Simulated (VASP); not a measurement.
# YP (P1) in VASP: further runs

YP is run at these levels: PBE; tasks: single point, molecular dynamics.

Everything below comes from runs of VASP 6.6.1. Logs are shortened: lines on timing, memory, paths and dates and some standing lists are left out, and cuts for length are marked.

## (1) The cell of the first run

The typed cell holds 4 atoms: a = 4.050 Å, b = 3.752 Å, c = 5.599 Å, α = 90.69°, β = 88.56°, γ = 92.12°.

## (2) Single point, PBE

Input file INCAR:

```
  ALGO = Normal
  EDIFF = 1E-6
  ENCUT = 520
  GGA = PE
  ISIF = 2
  ISMEAR = -1
  LASPH = T
  LCHARG = F
  LREAL = F
  LWAVE = F
  NBANDS = 24
  NELM = 100
  PREC = Accurate
  SIGMA = 0.1
```

Input file KPOINTS:

```
k-points
0
Gamma
  4 4 3
```

Input file POSCAR:

```
YP
1.0
   -2.9137400000      0.0502210000      2.8119020000
    2.7034320000     -0.0226220000      2.6015940000
   -0.0728430000      5.5986650000      0.0275990000
P Y
2 2
Direct
    0.9427752909      0.9897306694      0.0401066271
    0.4998391552      0.4705036992      0.5586318011
    0.9993334017      0.0202688531      0.4933179605
    0.4912127804      0.5305405931      0.0191520107
```

Potentials or basis: VASP PAW PBE potentials, release 64 (P, Y_sv).

On the command line:

```
cat potpaw_PBE.64/P/POTCAR potpaw_PBE.64/Y_sv/POTCAR > POTCAR
mpirun -np 1 vasp_std > vasp.out
```

OUTCAR:

```text
EDIFF = 1E-6
   ENCUT = 520
   GGA = PE
   ISIF = 2
   ISMEAR = -1
   LASPH = T
   LREAL = F
   NELM = 100
   PREC = Accurate

 ion  position               nearest neighbor table
   1  0.943  0.990  0.040-   4 2.47   3 2.55   4 2.79   4 2.86   4 2.95   3 3.07
   2  0.500  0.471  0.559-   4 2.59   3 2.62   3 2.70   3 2.86   3 2.98   4 3.03
   3  0.999  0.020  0.493-   1 2.55   2 2.62   2 2.70   2 2.86   2 2.98   1 3.07   4 3.78   4 3.78
                             4 3.81   4 3.95   4 3.98   4 4.02   4 4.05   4 4.09
   4  0.491  0.531  0.019-   1 2.47   2 2.59   1 2.79   1 2.86   1 2.95   2 3.03   3 3.78   3 3.78
                             3 3.81   3 3.95   3 3.98   3 4.02   3 4.05   3 4.09

  LATTYP: Found a triclinic cell.
 ALAT       =     5.4176498689
 B/A-ratio  =     0.7474813158
 C/A-ratio  =     1.2371793802
 COS(alpha) =     0.0003026627
 COS(beta)  =     0.3809662327
 COS(gamma) =     0.7218283823

  Lattice vectors:

 A1 = (   0.2103080000,  -0.0275990000,  -5.4134960000)
 A2 = (   2.9137400000,  -0.0502210000,  -2.8119020000)
 A3 = (  -2.6305890000,  -5.5760430000,  -2.6291930000)

Analysis of symmetry for initial positions (statically):
=====================================================================
 Subroutine PRICEL returns:
 Original cell was already a primitive cell.

 Routine SETGRP: Setting up the symmetry group for a
 triclinic supercell.

 Subroutine GETGRP returns: Found  1 space group operations
 (whereof  1 operations were pure point group operations)
 out of a pool of  2 trial point group operations.

The static configuration has the point symmetry C_1 .

Analysis of symmetry for dynamics (positions and initial velocities):
=====================================================================
 Subroutine PRICEL returns:
 Original cell was already a primitive cell.

 Routine SETGRP: Setting up the symmetry group for a
 triclinic supercell.

 Subroutine GETGRP returns: Found  1 space group operations
 (whereof  1 operations were pure point group operations)
 out of a pool of  2 trial point group operations.

The dynamic configuration has the point symmetry C_1 .

 Subroutine INISYM returns: Found  1 space group operations
 (whereof  1 operations are pure point group operations),
 and found     1 'primitive' translations

----------------------------------------------------------------------------------------

                                     Primitive cell

  volume of cell :      84.9837

  direct lattice vectors                    reciprocal lattice vectors
    -2.913740000  0.050221000  2.811902000    -0.171398452 -0.003107889  0.178080728
     2.703432000 -0.022622000  2.601594000     0.185229733  0.001463940  0.191912009
    -0.072843000  5.598665000  0.027599000     0.002285914  0.178647802 -0.000821974

  length of vectors
     4.049592053  3.751979168  5.599206871     0.247183806  0.266725357  0.178664317

  position of ions in fractional coordinates (direct lattice)
     0.942775291  0.989730669  0.040106627
     0.499839155  0.470503699  0.558631801
     0.999333402  0.020268853  0.493317961
     0.491212780  0.530540593  0.019152011

  ion indices of the primitive-cell ions
   primitive index   ion index
                 1           1
                 2           2
                 3           3
                 4           4

----------------------------------------------------------------------------------------

 KPOINTS: k-points

Automatic generation of k-mesh.
 Grid dimensions read from file:
 generate k-points for:    4    4    3

 Generating k-lattice:

  Cartesian coordinates                     Fractional coordinates (reciprocal lattice)
    -0.042849613 -0.000776972  0.044520182     0.250000000  0.000000000 -0.000000000
     0.046307433  0.000365985  0.047978002     0.000000000  0.250000000  0.000000000
     0.000761971  0.059549267 -0.000273991     0.000000000 -0.000000000  0.333333333

  Length of vectors
     0.061795952  0.066681339  0.059554772

  Shift w.r.t. Gamma in fractional coordinates (k-lattice)
     0.000000000  0.000000000  0.000000000

 Subroutine IBZKPT returns following result:
 ===========================================

 Found     26 irreducible k-points:

 Following reciprocal coordinates:
            Coordinates               Weight
  0.000000  0.000000  0.000000      1.000000
  0.250000 -0.000000 -0.000000      2.000000
  0.500000 -0.000000 -0.000000      1.000000
  0.000000  0.250000  0.000000      2.000000
  0.250000  0.250000 -0.000000      2.000000
  0.500000  0.250000 -0.000000      2.000000
[... 16 lines left out ...]
 -0.000000 -0.250000  0.333333      2.000000
  0.250000 -0.250000  0.333333      2.000000
 [... further k-points ...]
   k-points           NKPTS =     26   k-points in BZ     NKDIM =     26   number of bands    NBANDS=     24
   number of dos      NEDOS =    301   number of ions     NIONS =      4
   total plane-waves  NPLWV =  35280
   dimension x,y,z NGX =    30 NGY =   28 NGZ =   42
   dimension x,y,z NGXF=    60 NGYF=   56 NGZF=   84
   ions per type =               2   2
   NGX,Y,Z   is equivalent  to a cutoff of  12.32, 12.41, 12.47 a.u.
   NGXF,Y,Z  is equivalent  to a cutoff of  24.63, 24.81, 24.94 a.u.
 SYSTEM =  unknown system
   PREC   = accura    normal or accurate (medium, high low for compatibility)
   ISTART =      0    job   : 0-new  1-cont  2-samecut
   ICHARG =      2    charge: 1-file 2-atom 10-const
   ISPIN  =      1    spin polarized calculation?
   LNONCOLLINEAR =      F non collinear calculations
   LSORBIT =      F    spin-orbit coupling
   LASPH  =      T    aspherical Exc in radial PAW
   ENCUT  =  520.0 eV  38.22 Ry    6.18 a.u.   7.53  6.98 10.41*2*pi/ulx,y,z
   NELM   =    100;   NELMIN=  2; NELMDL= -5     # of ELM steps
   EDIFF  = 0.1E-05   stopping-criterion for ELM
   LREAL  =      F    real-space projection
   EDIFFG = 0.1E-04   stopping-criterion for IOM
   NSW    =      0    number of steps for IOM
   IBRION =     -1    ionic relax: 0-MD 1-quasi-New 2-CG
   NFREE  =      0    steps in history (QN), initial steepest desc. (CG)
   ISIF   =      2    stress and relaxation
   ISYM   =      2    0-nonsym 1-usesym 2-fastsym
   POTIM  = 0.5000    time-step for ionic-motion
   TEBEG  =    0.0;   TEEND  =   0.0 temperature during run
   PSTRESS=    0.0 pullay stress
   NELECT =      32.0000    total number of electrons
   NUPDOWN=      -1.0000    fix difference up-down
   EMIN   =  10.00;   EMAX   =-10.00  energy-range for DOS
   EFERMI =   0.00;   METHOD = LEGACY
   ISMEAR =    -1;   SIGMA  =   0.10  broadening in eV -4-tet -1-fermi 0-gaus
   EFERMI_NEDOS =   21; number of points for ismear=-14 and -15
   IALGO  =     38    algorithm
   IMIX   =      4    mixing-type and parameters
     AMIX     =   0.40;   BMIX     =  1.00
     AMIX_MAG =   1.60;   BMIX_MAG =  1.00
  volume/ion in A,a.u.               =      21.25       143.37
  Fermi-wavevector in a.u.,A,eV,Ry     =   1.182169  2.233976 19.014464  1.397524
  Thomas-Fermi vector in A             =   2.318428
   LORBIT       =      0    0 simple, 1 ext, 2 COOP (PROOUT), +10 PAW based schemes
   GGA     = PE    functional components
[... 5 lines left out ...]
 non-spin polarized calculation
  energy-cutoff  :      520.00
  volume of cell :       84.98
 maximum number of plane-waves:      2309
   NGX = 15   NGY = 13   NGZ = 21

 number of electron      32.0000000 magnetization

 Free energy of the ion-electron system (eV)
  ---------------------------------------------------
  ext. energy  EPLUGINS =         0.00000000
  ---------------------------------------------------
  free energy    TOTEN  =       -29.23067850 eV

  energy without entropy =      -29.22189106  energy(sigma->0) =      -29.22628478

 E-fermi :   5.0984     XC(G=0): -10.3667

 val. band max:        5.0067388082   @ k =   0.0000   0.0000   0.0000
 cond. band min:       5.2614884885   @ k =   0.5000   0.5000  -0.0000
 fundamental gap:      0.2547496803
 Fermi energy:         5.0983720308

 k-point     1 :       0.0000    0.0000    0.0000
  band No.  band energies     occupation
      1     -36.8158      2.00000
      2     -36.7784      2.00000
      3     -17.0817      2.00000
      4     -16.9242      2.00000
      5     -16.8419      2.00000
      6     -16.7874      2.00000
[... 16 lines left out ...]
     23       8.6288      0.00000
     24       9.5307      0.00000

 k-point     2 :       0.2500   -0.0000   -0.0000
  band No.  band energies     occupation
      1     -36.8083      2.00000
      2     -36.7800      2.00000
      3     -17.0456      2.00000
      4     -16.9760      2.00000
      5     -16.8865      2.00000
      6     -16.8202      2.00000
[... 16 lines left out ...]
     23       9.6176      0.00000
     24      10.3860      0.00000

 k-point     3 :       0.5000   -0.0000   -0.0000
  band No.  band energies     occupation
      1     -36.7985      2.00000
      2     -36.7839      2.00000
      3     -17.0540      2.00000
      4     -16.9983      2.00000
      5     -16.9112      2.00000
      6     -16.9031      2.00000
[... 16 lines left out ...]
     23      10.0816      0.00000
     24      10.5145      0.00000
[... 514 lines left out ...]
 k-point    23 :      -0.0000   -0.2500    0.3333
  band No.  band energies     occupation
      1     -36.8004      2.00000
      2     -36.7793      2.00000
      3     -17.0804      2.00000
      4     -16.9835      2.00000
      5     -16.8739      2.00000
      6     -16.8503      2.00000
[... 16 lines left out ...]
     23      10.3157      0.00000
     24      10.6233      0.00000

 k-point    24 :       0.2500   -0.2500    0.3333
  band No.  band energies     occupation
      1     -36.7969      2.00000
      2     -36.7772      2.00000
      3     -17.0430      2.00000
      4     -16.9779      2.00000
      5     -16.9544      2.00000
      6     -16.8662      2.00000
[... 16 lines left out ...]
     23       9.9305      0.00000
     24      10.4490      0.00000

 [... further k-points ...]

------------------------ aborting loop because EDIFF is reached ----------------------------------------

  FORCE on cell =-STRESS in cart. coord.  units (eV):
  Direction    XX          YY          ZZ          XY          YZ          ZX
  --------------------------------------------------------------------------------------
  -------------------------------------------------------------------------------------
  Total        2.2997032      5.6169417      8.9802952      1.0253613      0.8633994      1.6738598
  in kB       43.3557442    105.8948337    169.3033194     19.3308872     16.2774588     31.5568714
  external PRESSURE =     106.1846324 kB  Pullay stress =       0.0000000 kB

 VOLUME and BASIS-vectors are now :
 -----------------------------------------------------------------------------
  energy-cutoff  :      520.00
  volume of cell :       84.98
      direct lattice vectors                 reciprocal lattice vectors
    -2.913740000  0.050221000  2.811902000    -0.171398452 -0.003107889  0.178080728
     2.703432000 -0.022622000  2.601594000     0.185229733  0.001463940  0.191912009
    -0.072843000  5.598665000  0.027599000     0.002285914  0.178647802 -0.000821974

 POSITION                                       TOTAL-FORCE (eV/Angst)
 -----------------------------------------------------------------------------------
     -0.07425      0.24950      5.22698        -0.448308     -1.293149      2.243289
     -0.22512      3.14205      2.64498         0.692239     -1.645968      0.652286
     -2.89294      2.81165      2.87637        -0.376580      2.064218     -0.852217
      0.00162      0.11989      2.76202         0.132649      0.874899     -2.043358
 -----------------------------------------------------------------------------------
    total drift:                                0.000065     -0.000472      0.000316

  FREE ENERGIE OF THE ION-ELECTRON SYSTEM (eV)
  ---------------------------------------------------
  free  energy   TOTEN  =       -29.2306784954 eV

  energy  without entropy=      -29.2218910620  energy(sigma->0) =      -29.22628478
```

Run time: 55 s. Hardware: 1 thread of Intel Xeon Platinum 8259CL at 2.50GHz (Skylake/Cascade Lake), shared host; peak memory 0.21 GiB.

Results:

* Free energy: -29.2307 eV
* Pressure: 10.6 GPa
* Largest force: 2.628 eV/Å
* Band gap on the k mesh: 0.25 eV (least direct gap 0.36 eV)

Forces on the atoms (eV/Å):
```
P   -0.448 -1.293  2.243
P    0.692 -1.646  0.652
Y   -0.377  2.064 -0.852
Y    0.133  0.875 -2.043
```

Levels at points of the mesh, in eV from the valence-band top:
```tsv
k point	band 12	band 13	band 14	band 15	band 16	band 17	band 18	band 19	band 20	band 21
(0.00, 0.00, 0.00)	-1.48	-0.89	-0.43	-0.27	0.00	0.36	1.38	1.81	2.47	2.80
(0.50, 0.00, 0.00)	-3.46	-2.40	-1.76	-1.70	-1.39	2.41	3.00	3.35	3.46	3.67
(0.00, 0.50, 0.00)	-3.65	-2.42	-2.23	-2.11	-1.74	2.43	2.72	2.83	3.24	4.78
(0.50, 0.50, 0.00)	-2.52	-1.80	-1.67	-0.83	-0.76	0.25	0.73	3.52	3.62	4.32
```

Caveat: the cell stands under pressure; an odd mesh through Γ misses points on the zone boundary, where band edges can lie; forces of over 1 eV/Å act on the atoms, so gaps and moduli don't describe the material at rest.

(Part 1 of 2 ends here.)
